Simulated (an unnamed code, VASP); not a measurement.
**One calculation of WSeS, two programs**

The input INCAR:

```
ALGO     = Normal         # electronic algorithm
DIPOL    = 0.5 0.5 0.357
EDIFF    = 1E-7           # SCF threshold, eV
ENCUT    = 520            # plane-wave cutoff, eV
GGA      = PS             # functional
IDIPOL   = 3            
ISIF     = 2              # what is computed and relaxed
ISMEAR   = 0              # smearing method
IVDW     = 13             # dispersion correction
LASPH    = True           # aspherical terms in the spheres
LCHARG   = False          # write CHGCAR
LDIPOL   = True         
LREAL    = False          # projectors in reciprocal space
LWAVE    = False          # write WAVECAR
NBANDS   = 20             # bands
NELM     = 100            # most SCF steps
PREC     = Accurate       # precision mode
SIGMA    = 0.04           # smearing width, eV
```

File KPOINTS:

```
k-points
0
Gamma
  12 12 1
```

File POSCAR:

```
WSeS
1.0
    3.1894747405      0.0000000000      0.0000000000
   -1.5947373702      2.7621661500      0.0000000000
    0.0000000000      0.0000000000     25.9800000000
S W Se
1 1 1
Direct
    0.6666666667      0.3333333333      0.2959994289
    0.3333333333      0.6666666667      0.3551961855
    0.6666666667      0.3333333333      0.4209268392
```

Input for the unnamed code:

```yaml
crystal:
  lattice:
    - [3.1894747405, 0.0, 0.0]
    - [-1.5947373702, 2.76216615, 0.0]
    - [0.0, 0.0, 25.98]
  atoms:
    - { symbol: S, position: [0.6666666667, 0.3333333333, 0.2959994289] }
    - { symbol: W, position: [0.3333333333, 0.6666666667, 0.3551961855] }
    - { symbol: Se, position: [0.6666666667, 0.3333333333, 0.4209268392] }
basis:
  ecutwfc: 420
kpoints:
  mp_grid: { grid: [12, 12, 1] }
hamiltonian:
  xc: pbesol
  dispersion: d4
  pseudopotentials: { kind: paw, paw: { folder: soft_1 } }
scf:
  occupations: { method: gaussian, width: 0.04 }
  n_extra_bands: 7
  max_iter: 160
output:
  forces: true
  eigenvalues: true
  write_density: true
  write_potential: true
  elf: true
  volumetric_format: npy
efield:
  axis: 3
  dipole_correction: true
```

Alike in both runs: task single point; functional PBEsol; dispersion D4; k mesh 12 × 12 × 1; occupations gaussian, width 0.04 eV; no spin polarisation.

|  | VASP | unnamed code |
| --- | --- | --- |
| version | VASP 6.6.1 | unnamed code |
| potentials or method | VASP PAW PBE potentials, release 64 (S, W_sv, Se) | scalar-relativistic, plane waves, PAW |
| plane-wave cutoff (eV) | 520 | 420 |
| valence electrons in the cell | 26 | 36 |

|  | VASP | unnamed code | unnamed code less VASP |
| --- | --- | --- | --- |
| gap on the k mesh at the Fermi level (eV) | 1.81 | 1.81 | -0.001 |
| least direct gap on the mesh (eV) | 1.90 | 1.90 | +0.001 |
| rms of the force components (eV/Å) | 0.048 | 0.023 | -0.0249 |

Atom by atom the forces differ by 0.026 eV/Å (rms over components). The two sets of potentials don't hold the same shells in valence. The unnamed code warned: «pseudo_functional_mismatch».

Caveats: the PAW data sets were made with another functional, which shifts forces and pressure a little (VASP); spin-orbit coupling is left out, which moves the levels of the heavy elements.

How long it took:

- unnamed code: 4.4 s of wall time on 2 threads of an Intel Xeon 6975P-C (Granite Rapids), started by `dft run input.yaml --threads 2 --pin off --max-ram 5120MiB --backend cpu --events-out ev --progress --plain --runs-dir out`.

Each time is that of a single run on a shared host, so it is rough. A run may also have computed things that aren't shown. The unnamed code was a development build.
